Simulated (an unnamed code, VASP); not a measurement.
# W (W wire of staggered 5-rings) in two plane-wave programs

Wanted: the spread between two codes on one cell, functional and k mesh. Of the first pair: The structure shown is the start of the unnamed-code relaxation below; VASP solves that cell, so the two are compared at the walk's first step.

Main program and level: unnamed code; plane waves, with VASP 6.6.1 beside it; PBE.

## Step 1: The starting structure

The cell holds 10 atoms: 10 W. Its edges and angles: a = 11.377 Å, b = 11.153 Å, c = 4.502 Å, α = 90.0°, β = 90.0°, γ = 90.0°. Vacuum lies along a and b. The structure's axis is c.

## Step 2: unnamed code: relaxation, PBE

The unnamed code runs on its default PAW (the set named soft_2) files.

The two programs are compared at the cell with which this relaxation starts, whose forces are those of its first step.

Contents of input.yaml:

```yaml
crystal:
  lattice:
    - [11.377, 0.0, 0.0]
    - [0.0, 11.153, 0.0]
    - [0.0, 0.0, 4.5022928692]
  atoms:
    - { symbol: W, position: [0.33726651, 0.620619757, 0.0], spin: 1.6 }
    - { symbol: W, position: [0.33726651, 0.379393672, 0.0], spin: 1.6 }
    - { symbol: W, position: [0.562169142, 0.695162716, 0.0], spin: 1.6 }
    - { symbol: W, position: [0.562169142, 0.304850713, 0.0], spin: 1.6 }
    - { symbol: W, position: [0.701166612, 0.500006715, 0.0], spin: 1.6 }
    - { symbol: W, position: [0.298848554, 0.500006715, 0.5], spin: 1.6 }
    - { symbol: W, position: [0.437846025, 0.695162716, 0.5], spin: 1.6 }
    - { symbol: W, position: [0.437846025, 0.304850713, 0.5], spin: 1.6 }
    - { symbol: W, position: [0.662748656, 0.620619757, 0.5], spin: 1.6 }
    - { symbol: W, position: [0.662748656, 0.379393672, 0.5], spin: 1.6 }
magnetization:
  spin_polarized: true
kpoints:
  mp_grid: { grid: [1, 1, 18] }
scf:
  occupations: { method: fermi_dirac, width: 0.05 }
hamiltonian:
  xc: pbe
relax:
  cell: { fix: [a, b, alpha, beta, gamma] }
  max_steps: 60
```

The run is started by

```
$ dft run input.yaml --threads 8 --pin off --max-ram 16384MiB --backend cpu --events-out ev --progress --plain --runs-dir out
```

Numbers of over 12 decimals in the logs are rounded to 6 here.

The log of the run:

```text
Engine: dft, aarch64-unknown-linux-gnu
Pseudopotentials: kind: paw
Pseudopotential: W, paw, valence charge 14, recommended cutoff 420 eV (normal), W.paw
Functional definition: PBE
  parameter kappa = 0.804
  parameter beta = 0.066725
  exchange = pbe_x(kappa = kappa, mu = beta*pi^2/3)
  correlation = pbe_c(beta = beta)
Crystal: 10 atoms, lattice volume = 571.286 Å³
Basis set: ecut = 420 eV, 11181 PW (Γ), exchange–correlation on 160×150×64 points (8 copies of the dense FFT grid, shifted against one another)
Bands: 94, of which v1, the nominal top of the filled ones, is band 70 counted from 1 (69 counted from 0)
Symmetry: 8 space group operations
Space group: Pmma (ITA 51), of the structure as read, at distance tolerance 8.3e-5 Å
Magnetic group: BNS 51.289 (UNI 387), of the structure as read, at distance tolerance 8.3e-5 Å
k-points: 10 of 18
Non-local potential: W, projectors of the file, l = 0: 3, l = 1: 2, l = 2: 2, l = 3: 1
PAW form: soft (Blöchl's): semilocal exchange-correlation on the pseudo side does not see the compensation charge
PAW one-centre angular grid: W, 590 points (default); XC on 64 Gauss nodes
Initial density: superposition of atomic densities (neutral atoms: chi_scale 0, normalization atom)
Starting moments: Σ|m| = 16 μB on 10 of 10 sites
Initial wavefunctions: pseudopotential atomic-orbital guess
Functional: x = pbe(κ = 0.804, μ = 0.219515), c = pbe(β = 0.066725)
SCF iter   1: F=—  HF=-103823.681830 eV  |F-HF|=—  |Δ(HF+E_count)|=         —  Δρ=2.83e-2 (↑2.58e-2 ↓2.83e-2)  dr2=4.08e1  dr2_m=1.61e0  M=8.260 μB ∫|m|=8.282 μB  β_m=0.30  ethr=3.10e-3  ⟨swp⟩=8.3  Hψ=7866  notcnv=0
Mixer restart at iter 1: flushing history
preconditioner: auto → LDOS  [metal: Δε(μ)=0.053 eV  Ē_g=4.931 eV  σ=0.050 eV  W_gap=0.26  n_scr=94 (ndim 8)  ℏωp=12.0 eV  f_vac=0.514  D(μ)=12.15/eV (n_scr^D=78)]
spin=Collinear: LDOS preconditioning applied to the charge; magnetization (m = ρ↑ − ρ↓) channel mixes plain (no charge-response kernel on spin).
SCF iter   2: F=—  HF=-103820.195936 eV  |F-HF|=—  |Δ(HF+E_count)|=    3.49e0  Δρ=1.87e-2 (↑1.71e-2 ↓1.87e-2)  dr2=9.09e0  dr2_m=9.26e-1  M=8.064 μB ∫|m|=8.077 μB  β_m=0.44  ethr=3.10e-3  ⟨swp⟩=3.4  Hψ=3848  notcnv=0  defer=158
SCF iter   3: F=—  HF=-103821.342858 eV  |F-HF|=—  |Δ(HF+E_count)|=    1.15e0  Δρ=9.22e-3 (↑9.22e-3 ↓8.48e-3)  dr2=4.33e-1  dr2_m=3.18e-1  M=6.558 μB ∫|m|=6.579 μB  β_m=0.60  ethr=3.10e-3  ⟨swp⟩=2.6  Hψ=2929  notcnv=0  defer=158
SCF iter   4: F=—  HF=-103822.544524 eV  |F-HF|=—  |Δ(HF+E_count)|=    1.20e0  Δρ=3.83e-3 (↑3.83e-3 ↓3.63e-3)  dr2=3.75e-2  dr2_m=6.28e-2  M=4.848 μB ∫|m|=4.885 μB  β_m=0.77  ethr=3.09e-4  ⟨swp⟩=3.4  Hψ=3602  notcnv=0  defer=160
SCF iter   5: F=—  HF=-103822.843314 eV  |F-HF|=—  |Δ(HF+E_count)|=         —  Δρ=1.62e-3 (↑1.55e-3 ↓1.62e-3)  dr2=3.38e-3  dr2_m=1.22e-2  M=3.103 μB ∫|m|=3.152 μB  β_m=0.77  ethr=2.68e-5  ⟨swp⟩=3.1  Hψ=3632  notcnv=0  defer=150
SCF iter   6: F=—  HF=-103822.863102 eV  |F-HF|=—  |Δ(HF+E_count)|=   1.98e-2  Δρ=8.06e-4 (↑7.00e-4 ↓8.06e-4)  dr2=1.02e-3  dr2_m=2.48e-3  M=2.610 μB ∫|m|=2.649 μB  β_m=0.89  ethr=2.42e-6  ⟨swp⟩=3.2  Hψ=3773  notcnv=0  defer=150
SCF iter   7: F=—  HF=-103822.879997 eV  |F-HF|=—  |Δ(HF+E_count)|=   1.69e-2  Δρ=6.07e-4 (↑5.89e-4 ↓6.07e-4)  dr2=8.36e-4  dr2_m=1.79e-3  M=2.082 μB ∫|m|=2.106 μB  β_m=0.94  ethr=7.28e-7  ⟨swp⟩=3.0  Hψ=3886  notcnv=0  defer=150
SCF iter   8: F=—  HF=-103822.888982 eV  |F-HF|=—  |Δ(HF+E_count)|=   8.98e-3  Δρ=3.10e-4 (↑3.10e-4 ↓2.90e-4)  dr2=4.61e-4  dr2_m=4.20e-4  M=1.459 μB ∫|m|=1.474 μB  β_m=0.94  ethr=5.97e-7  ⟨swp⟩=3.0  Hψ=3987  notcnv=0  defer=150
SCF iter   9: F=—  HF=-103822.893121 eV  |F-HF|=—  |Δ(HF+E_count)|=   4.14e-3  Δρ=1.83e-4 (↑1.83e-4 ↓1.59e-4)  dr2=3.01e-4  dr2_m=1.16e-4  M=0.855 μB ∫|m|=0.863 μB  β_m=0.97  ethr=3.29e-7  ⟨swp⟩=3.0  Hψ=4026  notcnv=0  defer=150
[...]
SCF iter   9: F=-103823.132559 eV  HF=-103823.132559 eV  |F-HF|=2.91e-11  |Δ(HF+E_count)|=   1.86e-9  Δρ=1.45e-7 (↑1.45e-7 ↓1.35e-7)  dr2=2.25e-10  dr2_m=7.29e-11  M=-0.000 μB ∫|m|=0.000 μB  ethr=1.00e-12  ⟨swp⟩=2.2  Hψ=5813  notcnv=0
the starting moments were not kept: the SCF closed with an absolute magnetisation of 3.9e-4 μB, where they sum to 16 μB in size (10 sites). That is at most 0.1 of that sum. Measured as dr2_m measures the in/out step, that magnetisation stands 2.1e-9 eV from none, at or under the dr2_threshold of 6.3e-9 eV: it is no larger than a step whose dr2_m would equal this threshold.
SCF 10 converged in 9 iterations: F = -103823.132559 eV  dr2 = 2.25e-10
relax step  10: F+E_penalty+E_count = -103823.13255863 eV  Δ(F+E_penalty+E_count) = -1.767e-5 eV  max|allowed force component| = 1.207e-3 eV/Å  Δτ_max = 0.0023 Å  P = -0.073 GPa  Ω = 577.376 Å³  energy of the carried Pulay correction = -6.555e-4 eV  fix = [a, b, alpha, beta, gamma]  reactions: a -0.086, b -0.131 GPa  (9 SCF iters, dr2 threshold 6.30e-9 eV, accepted)
Initial wavefunctions: pseudopotential atomic-orbital guess (no wavefunctions were taken with the density)
iter 1 solved again at ethr=1.28e-6 eV; its pass at ethr=3.10e-3 eV (dr2=1.79e-3 eV) is discarded
SCF iter   1: F=—  HF=-103823.131406 eV  |F-HF|=—  |Δ(HF+E_count)|=         —  Δρ=2.83e-5 (↑2.83e-5 ↓2.83e-5)  dr2=1.52e-6  dr2_m=1.00e-10  M=-0.000 μB ∫|m|=0.000 μB  β_m=0.65  ethr=1.28e-6  ⟨swp⟩=4.9  Hψ=13538  notcnv=0
eigensolver tolerance schedule: the retry pair's looser diagonalisation over-reported the residual by 1174.99 of it (diagonalisation noise at 0.94 of the residual, at the tolerance the schedule requests for it); recorded, not acted on — ethr = c·dr2/N_el stays at c = 1.0e-1
preconditioner: auto → LDOS  [metal: Δε(μ)=0.024 eV  Ē_g=4.204 eV  σ=0.050 eV  W_gap=0.12  n_scr=42 (ndim 8)  ℏωp=12.0 eV  f_vac=0.541  D(μ)=20.72/eV (n_scr^D=158)]
spin=Collinear: LDOS preconditioning applied to the charge; magnetization (m = ρ↑ − ρ↓) channel mixes plain (no charge-response kernel on spin).
SCF iter   2: F=—  HF=-103823.132814 eV  |F-HF|=—  |Δ(HF+E_count)|=   1.41e-3  Δρ=9.90e-6 (↑9.90e-6 ↓9.89e-6)  dr2=1.44e-7  dr2_m=7.28e-11  M=-0.000 μB ∫|m|=0.000 μB  β_m=0.50  ethr=1.08e-9  ⟨swp⟩=4.3  Hψ=4399  notcnv=0
SCF iter   3: F=—  HF=-103823.133080 eV  |F-HF|=—  |Δ(HF+E_count)|=   2.65e-4  Δρ=5.02e-6 (↑5.02e-6 ↓5.02e-6)  dr2=7.42e-8  dr2_m=5.75e-11  M=-0.000 μB ∫|m|=0.000 μB  β_m=0.75  ethr=1.03e-10  ⟨swp⟩=4.1  Hψ=3456  notcnv=0
SCF iter   4: F=—  HF=-103823.133203 eV  |F-HF|=—  |Δ(HF+E_count)|=   1.24e-4  Δρ=5.79e-7 (↑5.79e-7 ↓5.65e-7)  dr2=1.16e-8  dr2_m=3.07e-11  M=-0.000 μB ∫|m|=0.000 μB  β_m=0.79  ethr=5.30e-11  ⟨swp⟩=4.1  Hψ=3428  notcnv=0
SCF iter   5: F=—  HF=-103823.133205 eV  |F-HF|=—  |Δ(HF+E_count)|=   1.34e-6  Δρ=1.85e-7 (↑1.85e-7 ↓1.57e-7)  dr2=1.58e-9  dr2_m=2.30e-11  M=-0.000 μB ∫|m|=0.000 μB  β_m=0.76  ethr=8.26e-12  ⟨swp⟩=3.5  Hψ=2825  notcnv=0
SCF iter   6: F=—  HF=-103823.133211 eV  |F-HF|=—  |Δ(HF+E_count)|=   6.56e-6  Δρ=1.44e-7 (↑1.36e-7 ↓1.44e-7)  dr2=1.11e-9  dr2_m=1.73e-11  M=-0.000 μB ∫|m|=0.000 μB  β_m=0.82  ethr=1.13e-12  ⟨swp⟩=5.0  Hψ=4675  notcnv=0
SCF iter   7: F=—  HF=-103823.133211 eV  |F-HF|=—  |Δ(HF+E_count)|=   2.00e-8  Δρ=9.74e-8 (↑8.82e-8 ↓9.74e-8)  dr2=5.23e-10  dr2_m=1.34e-11  M=-0.000 μB ∫|m|=0.000 μB  β_m=0.91  ethr=1.00e-12  ⟨swp⟩=3.0  Hψ=2690  notcnv=0
SCF iter   8: F=-103823.133211 eV  HF=-103823.133211 eV  |F-HF|=2.91e-11  |Δ(HF+E_count)|=   9.36e-9  Δρ=3.72e-8 (↑3.69e-8 ↓3.72e-8)  dr2=2.06e-11  dr2_m=5.73e-12  M=-0.000 μB ∫|m|=0.000 μB  ethr=1.00e-12  ⟨swp⟩=3.4  Hψ=6762  notcnv=0
the starting moments were not kept: the SCF closed with an absolute magnetisation of 1.4e-4 μB, where they sum to 16 μB in size (10 sites). That is at most 0.1 of that sum.
SCF 11 converged in 8 iterations: F = -103823.133211 eV  dr2 = 2.06e-11
relax step  11: F+E_penalty+E_count = -103823.13321137 eV  Δ(F+E_penalty+E_count) = -6.527e-4 eV  max|allowed force component| = 1.144e-3 eV/Å  Δτ_max = 0.0000 Å  P = -0.073 GPa  Ω = 577.376 Å³  fix = [a, b, alpha, beta, gamma]  reactions: a -0.086, b -0.131 GPa  stress off target by 1.67e-3 GPa on what of the cell is left free  SCF on the basis re-selected at this cell (its energy is not comparable with the rows above)  (8 SCF iters)
basis re-selected at this cell: Δ(F+E_penalty+E_count) = -6.527e-4 eV, ΔP = +0.000 GPa vs the last step (what re-selecting the basis moved, of the pressure what is left beyond the Pulay correction that the steps carried, after the strain that the cell walked since its last selection, with what the two solves' SCF thresholds leave and, on support functions, any second-order correction that the steps lacked; it is no m [...]
SCF converged after 8 iterations
Magnetization: -0.0001 μB (69.9999 up, 70.0001 down)
Absolute magnetization: 0.0001 μB (∫|ρ↑−ρ↓|, with the PAW one-centre terms)
Spin contamination: 0.0000 ħ² per cell (⟨S²⟩ above its minimum at these occupations)
Per-site moments (μB) at R_I (Å): [(-6.797100517513237e-6, 1.080261), (-6.797100517747554e-6, 1.080261), (-5.887388354778234e-6, 1.067102), (-5.887388355008342e-6, 1.067102), (-3.4502376363993567e-6, 1.067102), (-3.4502376365110567e-6, 1.067102), (-5.887388354690529e-6, 1.067102), (-5.887388354987429e-6, 1.067102), (-6.7971005175113536e-6, 1.080261), (-6.797100517585048e-6, 1.080261)]
Free energy (F): -103823.133211 eV
Harris-Foulkes:  -103823.133211 eV  (|F-HF|=2.91e-11)
Internal energy: -103822.967613 eV  (E = F + TS)
E sigma→0 (E₀):  -103823.050412 eV
Entropy (-TS):   -0.165598 eV (-16.560 meV/atom)
Fermi energy:    3.262943 eV
--- Per-component energies (eV) ---
  E_band       = -3443.558494
  E_kinetic    = 4469.883504
  E_local      = -45803.936539  (includes V_loc(G=0)·N_el)
  E_nonlocal   = 36.100828
  E_hartree    = 20729.432855
  E_xc         = -2642.272537
  E_vxc        = -2352.110265  (∫ρ·V_xc dr)
  E_paw        = -85629.122653  (= ΣΔE_a)
  E_vpaw       = -1252.361011  (= ΣTr[D̂ρ^β])
  E_aug_tail   = -0.000576  (compensation charges beyond the density's cutoff)
  E_ewald      = 5016.947505
  E_smearing   = -0.165598  (= −TS)
  E_closure    = -0.000000  (closes the sum)
  Σ components = -103823.133211   (vs F -103823.133211, Δ=0.00e0)
--- Forces (eV/Å), atoms counted from 1 ---
  atom   1  W     -0.00004871     0.00063699    -0.00000000
  atom   2  W     -0.00004871    -0.00063699     0.00000000
  atom   3  W      0.00019278     0.00031516    -0.00000000
  atom   4  W      0.00019278    -0.00031516     0.00000000
  atom   5  W      0.00114405    -0.00000000    -0.00000000
  atom   6  W     -0.00114405     0.00000000     0.00000000
  atom   7  W     -0.00019278     0.00031516    -0.00000000
  atom   8  W     -0.00019278    -0.00031516     0.00000000
  atom   9  W      0.00004871     0.00063699    -0.00000000
  atom  10  W      0.00004871    -0.00063699     0.00000000
  max |Σ_I F_I| component: 1.63e-19 eV/Å
--- Stress (GPa, compression-positive) ---
       -0.085718       0.000000       0.000000
        0.000000      -0.130677       0.000000
        0.000000       0.000000      -0.001671
  P = ⅓ Tr σ = -0.0727 GPa (-0.727 kbar)
--- Relaxed structure (10 steps of the walk, 9 accepted, 1 SCFs on fresh bases) ---
  F+E_penalty+E_count = -103823.13321137 eV   max|allowed force component| = 1.144e-3 eV/Å   (the final SCF, on the basis selected at the relaxed cell)
  cell:  # Å, volume = 577.3759 Å³
    - [11.377, 0, 0]
    - [0, 11.153, 0]
    - [0, 0, 4.550291]
  atoms:
    - { symbol: W, position: [0.338918, 0.618543, 0] }
    - { symbol: W, position: [0.338918, 0.381471, 0] }
    - { symbol: W, position: [0.557966, 0.690697, 0] }
    - { symbol: W, position: [0.557966, 0.309316, 0] }
    - { symbol: W, position: [0.687415, 0.500007, 0] }
    - { symbol: W, position: [0.312600, 0.500007, 0.5] }
    - { symbol: W, position: [0.442049, 0.690697, 0.5] }
    - { symbol: W, position: [0.442049, 0.309316, 0.5] }
    - { symbol: W, position: [0.661097, 0.618543, 0.5] }
    - { symbol: W, position: [0.661097, 0.381471, 0.5] }
```

Wall time 3.5 min (8 threads of Arm Neoverse V2, shared host).

The column dr2 measures how far the density is from self-consistency, as an energy; F and HF (Harris–Foulkes) agree once it is small.

[end of part 1 of 2]

[Lines on the potential files, build, host, timing and source positions are cut from VASP's logs without a mark.]

[Logs are printed without paths, hosts, clocks, repeated set-up lines and the standing remarks that a program may print on its own settings, such as how far it seeks lower states.]

[Hosts, paths, dates, database ids (printed as entryN), source tags and the programs' standing remarks are cut or masked in the printed files.]

[VASP runs that did not converge can be left out without a line of their own.]
